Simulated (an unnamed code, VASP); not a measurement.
## Two plane-wave programs on Te2Pd

```
Pd Te
1.0
     3.96501    0.00000    0.00000
    -1.98250    3.43380    0.00000
     0.00000    0.00000   32.00000
Pd Te
1 2
Direct
  0.00000 0.00000 0.50000
  0.33333 0.66667 0.54395
  0.66667 0.33333 0.45605
```

The cell was built by a generator and needn't be a form met in nature.

Alike in both runs: functional PBE; dispersion D3(BJ); k mesh 15 × 15 × 1; occupations gaussian, width 0.1 eV; no spin polarisation.

The unnamed code relaxed the structure, and its values are those at the end. VASP's run is a single point on that final structure, the one shown.

|  | VASP | unnamed code |
| --- | --- | --- |
| version | VASP 6.6.1 | unnamed code |
| potentials or method | VASP PAW PBE potentials, release 64 (Pd, Te) | scalar-relativistic, plane waves, PAW |
| plane-wave cutoff (eV) | 520 | 420 |
| valence electrons in the cell | 22 | 50 |

VASP gave:

| Item | Value |
| --- | --- |
| gap on the k mesh at the Fermi level (eV) | 0.16 |
| least direct gap on the mesh (eV) | 0.67 |
| rms of the force components (eV/Å) | 0.006 |

Task: Which values does the unnamed code return?

Result: gap on the k mesh at the Fermi level (eV): 0.16; least direct gap on the mesh (eV): 0.69; rms of the force components (eV/Å): 0.000.

The two sets of potentials don't hold the same shells in valence.

Caveats: spin-orbit coupling is left out, which moves the levels of the heavy elements. As with any semilocal functional, this PBE gap is likely too small.
